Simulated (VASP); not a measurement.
VASP runs on Sr (space group P6_3/mmc) share one base input (PBEsol GGA, plane waves, VASP's PBE PAW potentials (set 64)) and change the settings named in each case.

### INCAR
```
ALGO = Normal
EDIFF = 1E-6
ENCUT = 300
GGA = PS
ISIF = 2
ISMEAR = 0
LASPH = T
LCHARG = F
LMAXMIX = 4
LREAL = F
LWAVE = F
NELM = 100
PREC = Accurate
SIGMA = 0.272
SYSTEM = Sr
```

File KPOINTS:
```
K-points
0
gamma
 12 12 7
```

POSCAR:
```
Sr
1
    4.2586180000     0.0000000000     0.0000000000
   -2.1293090000     3.6880710000     0.0000000000
    0.0000000000     0.0000000000     6.9748190000
Sr
2
Direct
  0.3333330000   0.6666670000   0.2500000000
  0.6666670000   0.3333330000   0.7500000000
```

POTCAR, in this order: Sr_sv (PBE.64 set). Program: vasp_std.

| change | E(σ→0) (eV/atom) | pressure (GPa) | −TS (eV) |
|---|---|---|---|
| base run | -1.8321 | -0.55 | -0.1021 |
| GGA removed, POTCAR Sr_sv (LDA.64 set) | -1.8639 | -1.35 | -0.1017 |
| GGA_COMPAT = .FALSE., LNONCOLLINEAR = .TRUE., LSORBIT = .TRUE., MAGMOM = 0.0 0.0 0.0 0.0 0.0 0.0, program vasp_ncl | -1.9202 | -0.56 | -0.1019 |
| KPOINTS 4×4×3 Γ-centred mesh | -1.8506 | -0.53 | -0.0912 |
 Energies of different potentials or functionals have different zeros.  At 300 eV the pressure can carry a Pulay error.

Left out are runs that ran out of time, are held back, or changed the cell or the kind of run, fixed moments of cells without a moment, rows past the twelfth, gaps on odd meshes, pressures of charged cells and columns that move by less than the noise.

The structure comes from a computed database's Sr entry; how it stands against other phases isn't given here. The cell was not relaxed at this level, its lattice was scaled by up to 2.5 %.
